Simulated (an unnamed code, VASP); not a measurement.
# MoS2 (armchair MoS2 ribbon N=6 bare edges): VASP beside the unnamed code, part 2 of 2

Aim: how closely do two programs agree when they are given the same cell, functional and k mesh? The cell is taken from a series of runs on this material, whose earlier steps may have relaxed, scaled, displaced or heated it; both programs get it as it stands.

VASP 6.6.1 and the unnamed code.

So far: The starting structure; VASP: single point, PBE.

### 3. The unnamed code: single point, PBE

Level of this step: the unnamed code beside VASP: Kohn-Sham DFT, plane waves, PBE (unnamed code).

The unnamed code runs on its default PAW (the set named soft_2) files.

The same cell, functional, mesh and smearing now go to the unnamed code, which takes its cutoff from its data sets.

Contents of input.yaml:

```yaml
crystal:
  lattice:
    - [14.95, 0.0, 0.0]
    - [0.0, 10.12, 0.0]
    - [0.0, 0.0, 5.4455981265]
  atoms:
    - { symbol: Mo, position: [0.245679698, 0.5, 0.01956843] }
    - { symbol: Mo, position: [0.446487162, 0.5, 0.994480729] }
    - { symbol: Mo, position: [0.665677897, 0.5, 0.008887005] }
    - { symbol: S, position: [0.227560747, 0.653532647, 0.324525747] }
    - { symbol: S, position: [0.227560747, 0.346467353, 0.324525747] }
    - { symbol: S, position: [0.443734739, 0.651833664, 0.334771423] }
    - { symbol: S, position: [0.443734739, 0.348166336, 0.334771423] }
    - { symbol: S, position: [0.658451744, 0.658478972, 0.329234747] }
    - { symbol: S, position: [0.658451744, 0.341521028, 0.329234747] }
    - { symbol: Mo, position: [0.334322103, 0.5, 0.508887005] }
    - { symbol: Mo, position: [0.553512838, 0.5, 0.494480729] }
    - { symbol: Mo, position: [0.754320302, 0.5, 0.51956843] }
    - { symbol: S, position: [0.341548256, 0.658478972, 0.829234747] }
    - { symbol: S, position: [0.341548256, 0.341521028, 0.829234747] }
    - { symbol: S, position: [0.556265261, 0.651833664, 0.834771423] }
    - { symbol: S, position: [0.556265261, 0.348166336, 0.834771423] }
    - { symbol: S, position: [0.772439253, 0.653532647, 0.824525747] }
    - { symbol: S, position: [0.772439253, 0.346467353, 0.824525747] }
kpoints:
  mp_grid: { grid: [1, 1, 15] }
  band_path: { path: ["Γ", Z], npoints: 90 }
scf:
  occupations: { method: fermi_dirac, width: 0.05 }
hamiltonian:
  xc: pbe
output:
  dos: { e_range: [-5, 4] }
  write_potential: true
  write_density: true
  volumetric_format: npy
```

Run with:

```console
dft run input.yaml --threads 4 --pin off --max-ram 16384MiB --backend cpu --events-out ev --progress --plain --runs-dir out
```

Numbers of over 12 decimals in the logs are rounded to 6 here.

Log:

```text
Engine: dft, aarch64-unknown-linux-gnu
Pseudopotentials: kind: paw
Pseudopotential: Mo, paw, valence charge 14, recommended cutoff 420 eV (normal), Mo.paw
Pseudopotential: S, paw, valence charge 6, recommended cutoff 420 eV (normal), S.paw
Functional definition: PBE
  parameter kappa = 0.804
  parameter beta = 0.066725
  exchange = pbe_x(kappa = kappa, mu = beta*pi^2/3)
  correlation = pbe_c(beta = beta)
Crystal: 18 atoms, lattice volume = 823.886 Å³
Basis set: ecut = 420 eV, 16067 PW (Γ)
Bands: 96, of which v1, the nominal top of the filled ones, is band 78 counted from 1 (77 counted from 0)
Symmetry: 4 space group operations
Space group: Pmc21 (ITA 26), of the structure as read, at distance tolerance 9.4e-5 Å
k-points: 8 of 15 (time reversal used)
Non-local potential: Mo, projectors of the file, l = 0: 3, l = 1: 2, l = 2: 2, l = 3: 1
Non-local potential: S, projectors of the file, l = 0: 2, l = 1: 2, l = 2: 2
PAW form: soft (Blöchl's): semilocal exchange-correlation on the pseudo side does not see the compensation charge
PAW one-centre angular grid: Mo, 590 points (default); XC on 64 Gauss nodes
PAW one-centre angular grid: S, 110 points (default); XC on 64 Gauss nodes
Initial density: superposition of atomic densities (neutral atoms: chi_scale 0, normalization atom), corrected by the library's trained network
Initial wavefunctions: pseudopotential atomic-orbital guess
Functional: x = pbe(κ = 0.804, μ = 0.219515), c = pbe(β = 0.066725)
SCF iter   1: F=—  HF=-40569.135711 eV  |F-HF|=—  |Δ(HF+E_count)|=         —  Δρ=9.24e-3  dr2=8.96e-1  ethr=1.77e-3  ⟨swp⟩=7.8  Hψ=3338  notcnv=0  defer=8
preconditioner: auto → Resta (q_TF=auto, 2.067 Å⁻¹)  ε∞=4.7  [insulator: Δε(μ)=0.476 eV  Ē_g=7.023 eV  σ=0.050 eV  W_gap=0.98  n_scr=116 (ndim 8)  ℏωp=13.4 eV  f_vac=0.528  D(μ)=0.24/eV (n_scr^D=0)  ε∞_Penn≈4.7  vacuum switching on, ρ_ref=3.6e-3 e/Å³]
SCF iter   2: F=—  HF=-40569.125643 eV  |F-HF|=—  |Δ(HF+E_count)|=   1.01e-2  Δρ=7.94e-3  dr2=1.09e0  ethr=5.74e-4  ⟨swp⟩=3.0  Hψ=1232  notcnv=0  defer=49
SCF iter   3: F=—  HF=-40569.060205 eV  |F-HF|=—  |Δ(HF+E_count)|=   6.54e-2  Δρ=4.62e-3  dr2=3.53e-1  ethr=5.74e-4  ⟨swp⟩=2.0  Hψ=1084  notcnv=0  defer=49
SCF iter   4: F=—  HF=-40569.045315 eV  |F-HF|=—  |Δ(HF+E_count)|=   1.49e-2  Δρ=2.24e-3  dr2=6.74e-2  ethr=2.26e-4  ⟨swp⟩=2.1  Hψ=829  notcnv=0  defer=49
SCF iter   5: F=—  HF=-40569.043027 eV  |F-HF|=—  |Δ(HF+E_count)|=   2.29e-3  Δρ=7.56e-4  dr2=5.89e-3  ethr=4.32e-5  ⟨swp⟩=2.0  Hψ=907  notcnv=0  defer=49
SCF iter   6: F=—  HF=-40569.043715 eV  |F-HF|=—  |Δ(HF+E_count)|=   6.89e-4  Δρ=3.90e-4  dr2=1.47e-3  ethr=3.77e-6  ⟨swp⟩=2.2  Hψ=1223  notcnv=0  defer=47
SCF iter   7: F=—  HF=-40569.044067 eV  |F-HF|=—  |Δ(HF+E_count)|=   3.52e-4  Δρ=2.09e-4  dr2=6.40e-4  ethr=9.40e-7  ⟨swp⟩=2.0  Hψ=1043  notcnv=0  defer=47
SCF iter   8: F=—  HF=-40569.044157 eV  |F-HF|=—  |Δ(HF+E_count)|=   9.03e-5  Δρ=7.34e-5  dr2=6.35e-5  ethr=4.10e-7  ⟨swp⟩=2.1  Hψ=1081  notcnv=0  defer=47
SCF iter   9: F=—  HF=-40569.043819 eV  |F-HF|=—  |Δ(HF+E_count)|=   3.38e-4  Δρ=3.20e-5  dr2=1.93e-5  ethr=4.07e-8  ⟨swp⟩=2.0  Hψ=1086  notcnv=0  defer=47
SCF iter  10: F=—  HF=-40569.043819 eV  |F-HF|=—  |Δ(HF+E_count)|=   1.86e-7  Δρ=7.84e-6  dr2=1.12e-6  ethr=1.24e-8  ⟨swp⟩=1.6  Hψ=749  notcnv=0  defer=47
SCF iter  11: F=-40569.043819 eV  HF=-40569.043820 eV  |F-HF|=1.83e-8  |Δ(HF+E_count)|=   1.33e-7  Δρ=1.53e-6  dr2=4.10e-8  ethr=6.41e-11  ⟨swp⟩=9.1  Hψ=2855  notcnv=0
SCF 1 converged in 11 iterations: F = -40569.043819 eV  dr2 = 4.10e-8
  greatest PAW one-centre occupation: 0.998 electrons in one spin orbital (limit 2), on the Mo atom at site 11 (counted from 0), in its partial waves of l = 0
NSCF: frozen V_eff on 91 k-points
WARN: The output density's exchange-correlation potential varies sharply where the density is thin. Do not read a vacuum level from v_tot or v_xc, or from such a field of the output density. On a cell that repeats whose density bears no net charge and no dipole along the vacuum's axis use v_es (v_loc + v_h of the components); under efield.dipole_correction with no amplitude use v_es + v_field, which holds any externa [...]
SCF converged after 11 iterations
Free energy (F): -40569.043819 eV
Harris-Foulkes:  -40569.043820 eV  (|F-HF|=1.83e-8)
Internal energy: -40569.037678 eV  (E = F + TS)
E sigma→0 (E₀):  -40569.040749 eV
Entropy (-TS):   -0.006142 eV (-0.341 meV/atom)
Fermi energy:    1.035154 eV
--- Per-component energies (eV) ---
  E_band       = -2421.751145
  E_kinetic    = 3923.573739
  E_local      = -42285.125551  (includes V_loc(G=0)·N_el)
  E_nonlocal   = 1198.464764
  E_hartree    = 19039.166647
  E_xc         = -2261.048257
  E_vxc        = -2415.892235  (∫ρ·V_xc dr)
  E_paw        = -26409.938753  (= ΣΔE_a)
  E_vpaw       = -921.080715  (= ΣTr[D̂ρ^β])
  E_aug_tail   = 0.000261  (compensation charges beyond the density's cutoff)
  E_ewald      = 6225.869473
  E_smearing   = -0.006142  (= −TS)
  E_closure    = -0.000000  (closes the sum)
  Σ components = -40569.043819   (vs F -40569.043819, Δ=0.00e0)
--- Band table (eV; the first three rows and the last of 8) ---
  k-point 0: bands = [... 74 lower, 0.4465, 0.5452, 0.6473, 0.8331, 1.3022, 1.3294, 1.3632, 1.4222, ... 14 higher]
  k-point 1: bands = [... 74 lower, 0.4459, 0.5515, 0.6374, 0.8230, 1.3222, 1.3266, 1.3807, 1.4269, ... 14 higher]
  k-point 2: bands = [... 74 lower, 0.4463, 0.5703, 0.6107, 0.7898, 1.3051, 1.3969, 1.4359, 1.4384, ... 14 higher]
  k-point 7: bands = [... 74 lower, 0.5186, 0.5503, 0.5850, 0.5918, 1.4023, 1.4357, 1.8499, 1.8812, ... 14 higher]
```

It took 2.2 min on 4 threads of Arm Neoverse V2, shared host; peak memory 4.1 GiB.

Reading the cycles: dr2 is the Hartree energy of the density residual (eV), the measure of convergence; HF is the Harris–Foulkes estimate of the energy, which meets the free energy F at convergence.

### 4. Side by side

Known differences besides the potentials themselves: the cutoff is 420 eV in the unnamed code and 400 eV in VASP. Total energies have different zeros and are not compared.

The two programs side by side:

```csv
quantity,unnamed code,VASP,difference
gap on the k mesh (eV),0.458,0.454,+0.004
```

A gap on the mesh is an upper bound, since the band edges may lie between its points.

### 5. Outcome

```json
{
 "difference in gap on the k mesh (single point, PBE)": "0.0037 eV"
}
```

What this shows: The difference in gap on the k mesh is 0.0037 eV (single point, PBE), within the 0.08 eV picked in this series as the mark of a large difference. 1 further pair of this series is not shown here. How closely two codes agree says nothing of how well the functional describes the real material.

[Lines on the potential files, build, host, timing and source positions are cut from VASP's logs without a mark.]

[Logs are printed without paths, hosts, clocks, repeated set-up lines and the standing remarks that a program may print on its own settings, such as how far it seeks lower states.]

[Hosts, paths, dates, database ids (printed as entryN), source tags and the programs' standing remarks are cut or masked in the printed files.]

[VASP runs that did not converge can be left out without a line of their own.]
